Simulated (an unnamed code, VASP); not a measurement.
# TiTeS: VASP beside the unnamed code, part 2 of 3

One calculation is typed for both programs; each brings its own data sets. How far apart do they land? The cell is taken from a series of runs on this material, whose earlier steps may have relaxed, scaled, displaced or heated it; both programs get it as it stands.

VASP 6.6.1 and the unnamed code.

So far: The starting structure; the unnamed code: zone-centre phonons, PBEsol, pair 1.

## 3. VASP: zone-centre phonons, PBEsol, pair 1

Level of this step: PBEsol, no spin polarisation; plane waves and PAW (Ti_sv, S, Te) (VASP).

The same cell, functional, mesh and smearing now go to VASP, with its own data sets.

Lines of VASP's logs that name or quote its potential files are left out.

INCAR

```
SYSTEM = TiTeS
PREC = Accurate
ENCUT = 500
EDIFF = 1E-08
NELM = 120
ISMEAR = 1
SIGMA = 0.2
LREAL = .FALSE.
ALGO = Normal
GGA = PS
NBANDS = 18
LASPH = .TRUE.
LORBIT = 11
LWAVE = .FALSE.
LCHARG = .FALSE.
ISIF = 2
IBRION = 8
GGA_COMPAT = .FALSE.
NELMDL = -8
KPAR = 2
```

POSCAR

```
TiTeS
1.0
    3.4502035292      0.0000000000      0.0000000000
   -1.7251017646      3.0489427598      0.0000000000
    0.0000000000      0.0000000000     30.0000000000
Ti S Te
1 1 1
Direct
    0.0004709849      0.0009419698      0.3394561129
    0.3313318445      0.6626636890      0.3812666628
    0.6681971707      0.3363943413      0.2759438912
```

KPOINTS

```
Automatic mesh
0
Gamma
15 15 1
0 0 0
```

The projector-augmented-wave data sets are Ti_sv, S and Te (PBE family, release 64).

Run with:

```
$ mpirun -np 2 vasp_std
```

Numbers of over 12 decimals in the logs are rounded to 6 here.

The program printed:

```text
[banner, memory and clock lines left out]
running    2 mpi-ranks, on    1 nodes
 distrk:  each k-point on    1 cores,    2 groups
 distr:  one band on    1 cores,    1 groups

 POSCAR found type information on POSCAR TiS Te
 POSCAR found :  3 types and       3 ions
|                                                                             |
|               ----> ADVICE to this user running VASP <----                  |
|                                                                             |
|     You enforced a specific xc type in the INCAR file but a different       |
|     [... a line on the potential file left out ...]
|     I HOPE YOU KNOW WHAT YOU ARE DOING!                                     |
|                                                                             |

 LDA part: xc-table for (Slater+PW92), standard interpolation
 POSCAR, INCAR and KPOINTS ok, starting setup
 FFT: planning ... GRIDC
 FFT: planning ... GRID_SOFT
 FFT: planning ... GRID
 WAVECAR not read
 entering main loop
       N       E                     dE             d eps       ncg     rms          rms(c)
DAV:   1     0.163511407269E+03    0.16351E+03   -0.10254E+04  2816   0.962E+02
DAV:   2     0.175035745204E+01   -0.16176E+03   -0.15798E+03  3032   0.235E+02
DAV:   3    -0.207335671556E+02   -0.22484E+02   -0.22390E+02  4038   0.809E+01
DAV:   4    -0.218711708312E+02   -0.11376E+01   -0.11331E+01  3230   0.181E+01
DAV:   5    -0.219677444004E+02   -0.96574E-01   -0.96535E-01  3636   0.426E+00
DAV:   6    -0.219686754377E+02   -0.93104E-03   -0.93096E-03  3266   0.540E-01
DAV:   7    -0.219687100963E+02   -0.34659E-04   -0.34658E-04  3688   0.890E-02
DAV:   8    -0.219687103685E+02   -0.27215E-06   -0.27188E-06  3246   0.896E-03    0.141E+01
DAV:   9    -0.207012615994E+02    0.12674E+01   -0.29882E+01  2944   0.416E+01    0.109E+01
DAV:  10    -0.198130676420E+02    0.88819E+00   -0.22395E+01  3198   0.330E+01    0.628E+00
DAV:  11    -0.193279612830E+02    0.48511E+00   -0.25533E+00  2648   0.118E+01    0.207E+00
DAV:  12    -0.193452540276E+02   -0.17293E-01   -0.32326E-01  3186   0.383E+00    0.148E+00
DAV:  13    -0.193207244965E+02    0.24530E-01   -0.16095E-01  2786   0.315E+00    0.646E-01
DAV:  14    -0.193201599266E+02    0.56457E-03   -0.94246E-03  2602   0.814E-01    0.327E-01
[...]
DAV:  26    -0.193203409936E+02   -0.96700E-05   -0.30527E-07  2562   0.159E-03    0.507E-04
DAV:  27    -0.193203440387E+02   -0.30451E-05   -0.70104E-08  2720   0.100E-03    0.371E-04
DAV:  28    -0.193203449814E+02   -0.94272E-06   -0.60888E-09  2410   0.359E-04    0.478E-04
DAV:  29    -0.193203464000E+02   -0.14186E-05   -0.38400E-08  2540   0.937E-04    0.114E-04
DAV:  30    -0.193203465160E+02   -0.11603E-06   -0.67748E-10  2154   0.208E-04    0.194E-04
DAV:  31    -0.193203466600E+02   -0.14395E-06   -0.94876E-10  1982   0.169E-04    0.328E-05
DAV:  32    -0.193203466908E+02   -0.30810E-07    0.82899E-11  1814   0.811E-05    0.531E-05
DAV:  33    -0.193203466968E+02   -0.60131E-08    0.26849E-10  1458   0.395E-05
   1 F= -.19320347E+02 E0= -.19321006E+02  d E =0.197752E-02
 Linear response reoptimize wavefunctions to high precision
DAV:   1    -0.193203467052E+02   -0.83915E-08    0.25822E-10  1920   0.302E-05
DAV:   2    -0.193203467052E+02    0.72760E-11    0.28911E-10  1428   0.121E-05
 Linear response DOF=           9
 Linear response progress:
  Degree of freedom:   1/  9
       N       E                     dE             d eps       ncg     rms          rms(c)
RMM:   1    -0.717898427099E+00   -0.71790E+00    0.11797E+01  4069   0.134E+02
RMM:   2    -0.679741064632E+00    0.38157E-01   -0.39954E-01  7191   0.514E+00    0.220E-01
RMM:   3    -0.677415580617E+00    0.23255E-02   -0.25462E-02  8167   0.113E+00    0.110E-01
RMM:   4    -0.677628964905E+00   -0.21338E-03   -0.15709E-02 10104   0.537E-01    0.339E-02
[...]
RMM:  12    -0.100885707621E+00   -0.62994E-09   -0.16990E-06 11051   0.432E-04    0.498E-05
RMM:  13    -0.100885605168E+00    0.10245E-06   -0.19495E-07 10861   0.252E-04    0.153E-05
RMM:  14    -0.100885666399E+00   -0.61231E-07   -0.60310E-07 11079   0.138E-04    0.982E-06
RMM:  15    -0.100885711937E+00   -0.45538E-07   -0.38240E-08 10862   0.808E-05    0.266E-06
RMM:  16    -0.100885723804E+00   -0.11867E-07   -0.11718E-07 11028   0.451E-05    0.179E-06
RMM:  17    -0.100885733729E+00   -0.99251E-08   -0.14454E-08 10783   0.275E-05    0.104E-06
 first order change of Fermi-energy  -0.10597E-02
 force on displaced ion       2 direction 1 :  -5.623   0.022   0.002
 Linear response progress:
  Degree of freedom:   5/  9
       N       E                     dE             d eps       ncg     rms          rms(c)
RMM:   1    -0.119812285956E+00   -0.11981E+00   -0.17211E-01  5647   0.204E+00
RMM:   2    -0.100386039014E+00    0.19426E-01   -0.12854E-02  4600   0.639E-01    0.123E-01
RMM:   3    -0.100977367821E+00   -0.59133E-03   -0.15047E-03  4873   0.217E-01    0.575E-02
RMM:   4    -0.101451113264E+00   -0.47375E-03   -0.58390E-04  5405   0.104E-01    0.242E-02
RMM:   5    -0.101621394347E+00   -0.17028E-03   -0.13552E-04  5177   0.573E-02    0.197E-02
RMM:   6    -0.101647422350E+00   -0.26028E-04   -0.25357E-05  5042   0.333E-02    0.783E-03
[...]
RMM:   8    -0.146368590521E+00    0.78378E-05   -0.71402E-06  5614   0.135E-02    0.232E-03
RMM:   9    -0.146373921690E+00   -0.53312E-05   -0.32993E-06  6033   0.612E-03    0.153E-03
RMM:  10    -0.146374954721E+00   -0.10330E-05    0.46668E-06  5801   0.322E-03    0.410E-04
RMM:  11    -0.146372861111E+00    0.20936E-05    0.24314E-06  5729   0.167E-03    0.161E-04
RMM:  12    -0.146371625684E+00    0.12354E-05   -0.16859E-06  5766   0.939E-04    0.159E-04
RMM:  13    -0.146371163630E+00    0.46205E-06   -0.80377E-09  5438   0.607E-04    0.146E-04
RMM:  14    -0.146370522048E+00    0.64158E-06    0.95320E-08  5151   0.518E-04    0.992E-05
RMM:  15    -0.146370538112E+00   -0.16064E-07    0.35082E-07  5794   0.246E-04    0.301E-05
RMM:  16    -0.146370359941E+00    0.17817E-06    0.30017E-07  5660   0.155E-04    0.179E-05
RMM:  17    -0.146370327534E+00    0.32408E-07    0.88591E-08  5659   0.956E-05    0.990E-06
RMM:  18    -0.146370329417E+00   -0.18834E-08    0.85628E-08  5614   0.650E-05    0.158E-05
 first order change of Fermi-energy  -0.12305E+01
 force on displaced ion       2 direction 3 :   0.000   0.279  -8.835
 Linear response progress:
  Degree of freedom:   7/  9
       N       E                     dE             d eps       ncg     rms          rms(c)
RMM:   1    -0.388516240759E-01   -0.38852E-01   -0.12705E-02  9670   0.901E-01
RMM:   2    -0.367492655145E-01    0.21024E-02   -0.33768E-03  8402   0.289E-01    0.664E-02
RMM:   3    -0.368873256272E-01   -0.13806E-03   -0.70083E-04  9448   0.105E-01    0.364E-02
RMM:   4    -0.369379106236E-01   -0.50585E-04   -0.12452E-04 10083   0.414E-02    0.261E-02
RMM:   5    -0.370200949710E-01   -0.82184E-04   -0.28273E-05  8935   0.265E-02    0.388E-03
RMM:   6    -0.370155922193E-01    0.45028E-05   -0.99353E-06  9384   0.136E-02    0.311E-03
RMM:   7    -0.370121005312E-01    0.34917E-05   -0.26532E-06  9657   0.691E-03    0.126E-03
RMM:   8    -0.370099600100E-01    0.21405E-05   -0.11923E-06 10334   0.314E-03    0.441E-04
RMM:   9    -0.370097279099E-01    0.23210E-06   -0.16525E-06 10463   0.149E-03    0.200E-04
RMM:  10    -0.370097072846E-01    0.20625E-07    0.89338E-07 10831   0.747E-04    0.873E-05
RMM:  11    -0.370098015761E-01   -0.94292E-07   -0.32551E-07 10800   0.381E-04    0.368E-05
RMM:  12    -0.370098142891E-01   -0.12713E-07    0.48872E-07 10931   0.206E-04    0.130E-05
RMM:  13    -0.370098320819E-01   -0.17793E-07   -0.86941E-08 11021   0.114E-04    0.842E-06
RMM:  14    -0.370098449012E-01   -0.12819E-07    0.13340E-07 10920   0.648E-05    0.247E-06
RMM:  15    -0.370098410734E-01    0.38279E-08   -0.33004E-08 10882   0.370E-05    0.209E-06
 first order change of Fermi-energy  -0.12974E-02
 force on displaced ion       3 direction 1 :  -2.661  -0.006   0.003
 Linear response progress:
  Degree of freedom:   8/  9
       N       E                     dE             d eps       ncg     rms          rms(c)
RMM:   1    -0.394988944607E-01   -0.39499E-01   -0.11211E-02  5468   0.906E-01
RMM:   2    -0.373935470608E-01    0.21053E-02   -0.34436E-03  4745   0.287E-01    0.660E-02
RMM:   3    -0.375344845609E-01   -0.14094E-03   -0.68721E-04  5267   0.105E-01    0.371E-02
RMM:   4    -0.375858484555E-01   -0.51364E-04   -0.12685E-04  5531   0.424E-02    0.265E-02
RMM:   5    -0.376567948048E-01   -0.70946E-04   -0.32714E-05  4732   0.345E-02    0.167E-02
RMM:   6    -0.376687780983E-01   -0.11983E-04   -0.13081E-05  4739   0.258E-02    0.274E-03
RMM:   7    -0.376645474414E-01    0.42307E-05   -0.48271E-06  5886   0.999E-03    0.157E-03
RMM:   8    -0.376613320642E-01    0.32154E-05   -0.12824E-06  5897   0.389E-03    0.482E-04
RMM:   9    -0.376609379660E-01    0.39410E-06   -0.13379E-06  6151   0.172E-03    0.243E-04
RMM:  10    -0.376610198476E-01   -0.81882E-07    0.12871E-07  6078   0.839E-04    0.153E-04
RMM:  11    -0.376610739976E-01   -0.54150E-07    0.28589E-07  6110   0.471E-04    0.374E-05
RMM:  12    -0.376610641479E-01    0.98498E-08    0.30089E-07  6133   0.257E-04    0.244E-05
RMM:  13    -0.376610985203E-01   -0.34372E-07    0.11866E-07  6224   0.144E-04    0.112E-05
RMM:  14    -0.376611066700E-01   -0.81497E-08    0.86691E-08  6259   0.805E-05    0.474E-06
 first order change of Fermi-energy  -0.23987E-01
 force on displaced ion       3 direction 2 :  -0.000  -2.712   0.116
 Linear response progress:
  Degree of freedom:   9/  9
       N       E                     dE             d eps       ncg     rms          rms(c)
RMM:   1    -0.898338181333E-01   -0.89834E-01    0.21937E-02  5447   0.123E+00
RMM:   2    -0.875022838569E-01    0.23315E-02   -0.50325E-03  4783   0.352E-01    0.117E-01
RMM:   3    -0.876294719498E-01   -0.12719E-03   -0.98427E-04  4667   0.190E-01    0.992E-02
RMM:   4    -0.876228318964E-01    0.66401E-05   -0.34628E-04  4805   0.132E-01    0.636E-02
RMM:   5    -0.876353457975E-01   -0.12514E-04   -0.10697E-04  4839   0.672E-02    0.484E-02
RMM:   6    -0.876857014535E-01   -0.50356E-04   -0.53385E-05  4731   0.579E-02    0.118E-02
RMM:   7    -0.876857393276E-01   -0.37874E-07   -0.28464E-05  5739   0.286E-02    0.823E-03
RMM:   8    -0.876883432630E-01   -0.26039E-05   -0.61027E-06  5892   0.142E-02    0.260E-03
RMM:   9    -0.876882132213E-01    0.13004E-06   -0.58957E-06  6089   0.620E-03    0.296E-03
RMM:  10    -0.876876263357E-01    0.58689E-06   -0.94653E-07  6029   0.308E-03    0.423E-03
RMM:  11    -0.876896722626E-01   -0.20459E-05   -0.21032E-06  5369   0.234E-03    0.213E-03
RMM:  12    -0.876915872494E-01   -0.19150E-05   -0.10299E-06  5317   0.194E-03    0.431E-04
RMM:  13    -0.876919561660E-01   -0.36892E-06   -0.73313E-07  5678   0.717E-04    0.261E-04
RMM:  14    -0.876931376414E-01   -0.11815E-05   -0.27463E-07  5181   0.829E-04    0.414E-04
RMM:  15    -0.876932941428E-01   -0.15650E-06   -0.49722E-07  5479   0.306E-04    0.295E-04
RMM:  16    -0.876933195638E-01   -0.25421E-07   -0.19354E-07  5474   0.204E-04    0.179E-04
RMM:  17    -0.876935374746E-01   -0.21791E-06   -0.21254E-07  5335   0.257E-04    0.208E-05
RMM:  18    -0.876935936920E-01   -0.56217E-07   -0.15464E-07  5326   0.123E-04    0.606E-05
RMM:  19    -0.876936269644E-01   -0.33272E-07   -0.13226E-07  5486   0.694E-05    0.239E-05
RMM:  20    -0.876936165770E-01    0.10387E-07   -0.49349E-08  5617   0.414E-05    0.235E-05
RMM:  21    -0.876936206161E-01   -0.40391E-08   -0.36992E-08  5532   0.287E-05    0.121E-05
 first order change of Fermi-energy  -0.83886E+00
 force on displaced ion       3 direction 3 :   0.000   0.110  -8.835
 Linear response finished
```

From OUTCAR (step 3):

```text
ion  position               nearest neighbor table
   1  0.000  0.001  0.339-   2 2.37   2 2.37   2 2.38   3 2.77   3 2.77   3 2.78
   2  0.331  0.663  0.381-   1 2.37   1 2.37   1 2.38
   3  0.668  0.336  0.276-   1 2.77   1 2.77   1 2.78

  LATTYP: Found a base centered orthorhombic cell.
 ALAT       =     3.4502035292
 B/A-ratio  =     1.7673987833
 C/A-ratio  =     8.6951392131

 Subroutine GETGRP returns: Found  2 space group operations
 (whereof  2 operations were pure point group operations)

The static configuration has the point symmetry C_1h.

 Found     64 irreducible k-points:

   k-points           NKPTS =     64   k-points in BZ     NKDIM =     64   number of bands    NBANDS=     18

   dimension x,y,z NGX =    28 NGY =   28 NGZ =  224
   dimension x,y,z NGXF=    56 NGYF=   56 NGZF=  448

   ENCUT  =  500.0 eV  36.75 Ry    6.06 a.u.   6.29  6.39 54.70*2*pi/ulx,y,z

   NELECT =      24.0000    total number of electrons

 k-points in reciprocal lattice and weights: Automatic mesh
   0.00000000  0.00000000  0.00000000       0.004
   0.06666667 -0.00000000  0.00000000       0.018
   0.13333333  0.00000000  0.00000000       0.018
   0.20000000 -0.00000000  0.00000000       0.018
   0.26666667  0.00000000  0.00000000       0.018
   0.33333333 -0.00000000  0.00000000       0.018
   0.40000000 -0.00000000  0.00000000       0.018
   0.46666667 -0.00000000  0.00000000       0.018
   0.00000000  0.06666667  0.00000000       0.009
[...]
0.00000000  0.46666667  0.00000000       0.009
   0.06666667  0.46666667  0.00000000       0.009

 average (electrostatic) potential at core
       1 -83.7641       2 -94.0836       3 -96.5162

  Total        0.7848466      0.2386928      0.0498075      0.0000000     -0.0003725      0.0000000
  in kB        3.9845578      1.2118102      0.2528660      0.0000000     -0.0018910      0.0000000
  external PRESSURE =       1.8164113 kB  Pullay stress =       0.0000000 kB

  energy-cutoff  :      500.00
  volume of cell :      315.58
      direct lattice vectors                 reciprocal lattice vectors
     3.450203529  0.000000000  0.000000000     0.289837974  0.163991272  0.000000000
    -1.725101765  3.048942760  0.000000000     0.000000000  0.327982543  0.000000000
     0.000000000  0.000000000 30.000000000     0.000000000  0.000000000  0.033333333

 POSITION                                       TOTAL-FORCE (eV/Angst)
 -----------------------------------------------------------------------------------
     -0.00000      0.00287     10.18368        -0.000000     -0.000097      0.003445
      0.00000      2.02042     11.43800         0.000000     -0.000135      0.020071
      1.72510      1.02565      8.27832        -0.000000      0.000232     -0.023516
 -----------------------------------------------------------------------------------
    total drift:                               -0.000000     -0.000081      0.000143

 Eigenvectors and eigenvalues of the dynamical matrix
 ----------------------------------------------------

   1 f  =   11.332594 THz    71.204790 2PiTHz  378.014659 cm-1    46.867823 meV
             X         Y         Z           dx          dy          dz
     -0.000000  0.002872 10.183683     0.000000   -0.045598    0.763776
      0.000000  2.020424 11.438000     0.000000    0.048068   -0.622852
      1.725102  1.025647  8.278317    -0.000000    0.003663   -0.155881

   2 f  =    8.263826 THz    51.923153 2PiTHz  275.651579 cm-1    34.176425 meV
             X         Y         Z           dx          dy          dz
     -0.000000  0.002872 10.183683    -0.000000    0.631935    0.056043
      0.000000  2.020424 11.438000     0.000000   -0.772090   -0.032538
      1.725102  1.025647  8.278317    -0.000000   -0.000345   -0.018335

   3 f  =    8.102323 THz    50.908395 2PiTHz  270.264394 cm-1    33.508499 meV
             X         Y         Z           dx          dy          dz
     -0.000000  0.002872 10.183683     0.629175    0.000000    0.000000
      0.000000  2.020424 11.438000    -0.777253   -0.000000   -0.000000
      1.725102  1.025647  8.278317     0.004036   -0.000000   -0.000000

   4 f  =    6.181690 THz    38.840707 2PiTHz  206.198999 cm-1    25.565406 meV
             X         Y         Z           dx          dy          dz
     -0.000000  0.002872 10.183683    -0.000000   -0.018027    0.427212
      0.000000  2.020424 11.438000    -0.000000    0.002034    0.675677
      1.725102  1.025647  8.278317     0.000000    0.010258   -0.600430

   5 f  =    3.671923 THz    23.071372 2PiTHz  122.482163 cm-1    15.185846 meV
             X         Y         Z           dx          dy          dz
     -0.000000  0.002872 10.183683     0.000000    0.606285    0.011394
      0.000000  2.020424 11.438000     0.000000    0.497296    0.007080
      1.725102  1.025647  8.278317    -0.000000   -0.620333   -0.011042

   6 f  =    3.637538 THz    22.855326 2PiTHz  121.335211 cm-1    15.043642 meV
             X         Y         Z           dx          dy          dz
     -0.000000  0.002872 10.183683    -0.611076    0.000000    0.000000
      0.000000  2.020424 11.438000    -0.491435    0.000000   -0.000000
      1.725102  1.025647  8.278317     0.620546   -0.000000   -0.000000

   7 f/i=    0.001265 THz     0.007950 2PiTHz    0.042207 cm-1     0.005233 meV
             X         Y         Z           dx          dy          dz
     -0.000000  0.002872 10.183683     0.480338    0.000000   -0.000000
      0.000000  2.020424 11.438000     0.392899    0.000000   -0.000000
      1.725102  1.025647  8.278317     0.784160    0.000000   -0.000000

   8 f/i=    0.001975 THz     0.012409 2PiTHz    0.065876 cm-1     0.008168 meV
             X         Y         Z           dx          dy          dz
     -0.000000  0.002872 10.183683    -0.000000    0.383034   -0.289535
      0.000000  2.020424 11.438000    -0.000000    0.313414   -0.236982
      1.725102  1.025647  8.278317    -0.000000    0.625998   -0.472431

   9 f/i=    0.003984 THz     0.025031 2PiTHz    0.132887 cm-1     0.016476 meV
             X         Y         Z           dx          dy          dz
     -0.000000  0.002872 10.183683     0.000000   -0.289754   -0.383452
      0.000000  2.020424 11.438000     0.000000   -0.236709   -0.313443
      1.725102  1.025647  8.278317     0.000000   -0.472434   -0.625728

 ELASTIC MODULI CONTR FROM IONIC RELAXATION (kBar)
 Direction    XX          YY          ZZ          XY          YZ          ZX
 --------------------------------------------------------------------------------
 XX        -103.3334    -64.2244   -134.8497     -0.0000     47.1304      0.0000
 YY         -64.2244    -99.9726   -128.8991     -0.0000    -41.8639      0.0000
 ZZ        -134.8497   -128.8991   -252.4162     -0.0000      3.9694      0.0000
 XY          -0.0000     -0.0000     -0.0000    -25.4731      0.0000     46.2013
 YZ          47.1304    -41.8639      3.9694      0.0000   -125.4890     -0.0000
 ZX           0.0000      0.0000      0.0000     46.2013     -0.0000    -99.3541
 --------------------------------------------------------------------------------
```

## 4. Differences

Known differences besides the potentials themselves: the unnamed code cuts the interaction across the vacuum, VASP repeats the sheet without a dipole correction; the data sets hold 34 valence electrons in the unnamed code (on its PAW soft_1 files) and 24 in VASP; the cutoff is 420 eV in the unnamed code and 500 eV in VASP; the unnamed code makes its cores anew for this functional, VASP keeps those of its PBE data sets. Total energies have different zeros and are not compared.

Compared:

| quantity | unnamed code | VASP | difference |
| --- | --- | --- | --- |
| optical mode 1 (cm⁻¹) | 121.1 | 121.3 | -0.22 % |
| optical mode 2 (cm⁻¹) | 122.1 | 122.5 | -0.28 % |
| optical mode 3 (cm⁻¹) | 206.2 | 206.2 | -0.02 % |
| optical mode 4 (cm⁻¹) | 269.4 | 270.3 | -0.32 % |
| optical mode 5 (cm⁻¹) | 274.5 | 275.7 | -0.43 % |
| optical mode 6 (cm⁻¹) | 377.6 | 378.0 | -0.11 % |

Modes are paired by rising frequency, not by their patterns, so a pair may set unlike modes beside each other; they are those without the splitting of longitudinal modes. Where the cell holds vacuum, a pressure given here is an average over it and none of the material.

[end of part 2 of 3]

[Lines on the potential files, build, host, timing and source positions are cut from VASP's logs without a mark.]

[Logs are printed without paths, hosts, clocks, repeated set-up lines and the standing remarks that a program may print on its own settings, such as how far it seeks lower states.]

[Hosts, paths, dates, database ids (printed as entryN), source tags and the programs' standing remarks are cut or masked in the printed files.]

[VASP runs that did not converge can be left out without a line of their own.]
